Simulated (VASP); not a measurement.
VASP runs on ZrSe$_{2}$ (space group P-3m1) share one base input (PBE GGA, plane waves, VASP's PBE PAW potentials (set 64)) and change the settings named in each case.

**POSCAR**
```
ZrSe2
1
    3.7429300000     0.0000000000     0.0000000000
   -1.8714650000     3.2414730000     0.0000000000
    0.0000000000     0.0000000000     6.2853520000
Zr Se
1 2
Direct
  0.0000000000   0.0000000000   0.0000000000
  0.6666670000   0.3333330000   0.7558800000
  0.3333330000   0.6666670000   0.2441200000
```

**KPOINTS**
```
Automatic mesh
0
gamma
8 8 4
0 0 0
```

### INCAR
```
# general
SYSTEM =ZrSe2
PREC   =Accurate
ENCUT  =300   # plane-wave cut-off (eV)
LREAL  =.FALSE.   # projection in real space or not
LASPH  =.TRUE.   # aspherical one-centre terms

# electronic loop
EDIFF  =1E-6
NELM   =100   # most electronic steps
ALGO   =Normal   # blocked Davidson
LMAXMIX=4   # l cut-off of mixed one-centre charges

# smearing
ISMEAR =-1
SIGMA  =0.05

# functional
GGA    =PE   # PBE

# ions
ISIF   =2

# output
LWAVE  =.FALSE.
LCHARG =.FALSE.
```

POTCAR, in this order: Zr_sv Se (PBE.64 set). Program: vasp_std.

```csv
change,E (eV/atom),P (GPa),−TS (eV)
base run,-6.5025,5.07,-0.0005
GGA = PS,-6.9246,1.90,-0.0008
"GGA_COMPAT = .FALSE., LNONCOLLINEAR = .TRUE., LSORBIT = .TRUE., MAGMOM = 0.0 0.0 0.0 0.0 0.0 0.0 0.0 0.0 0.0, program vasp_ncl",…,…,…
KPOINTS 3×3×2 Γ-centred mesh,-6.4123,6.04,-0.0015
"LDAU = .TRUE., LDAUJ = 0 0, LDAUL = 2 -1, LDAUTYPE = 2, LDAUU = 8.0 0",-5.0270,12.40,0.0000
```

Q: Some entries are withheld; supply them.

A: 
- GGA_COMPAT = .FALSE., LNONCOLLINEAR = .TRUE., LSORBIT = .TRUE., MAGMOM = 0.0 0.0 0.0 0.0 0.0 0.0 0.0 0.0 0.0, program vasp_ncl, E (eV/atom): -6.5387
- GGA_COMPAT = .FALSE., LNONCOLLINEAR = .TRUE., LSORBIT = .TRUE., MAGMOM = 0.0 0.0 0.0 0.0 0.0 0.0 0.0 0.0 0.0, program vasp_ncl, P (GPa): 5.07
- GGA_COMPAT = .FALSE., LNONCOLLINEAR = .TRUE., LSORBIT = .TRUE., MAGMOM = 0.0 0.0 0.0 0.0 0.0 0.0 0.0 0.0 0.0, program vasp_ncl, −TS (eV): -0.0011

Energies of different potentials or functionals have different zeros.

The structure comes from a computed database's ZrSe2 entry; how it stands against other phases isn't given here. The cell was not relaxed at this level.
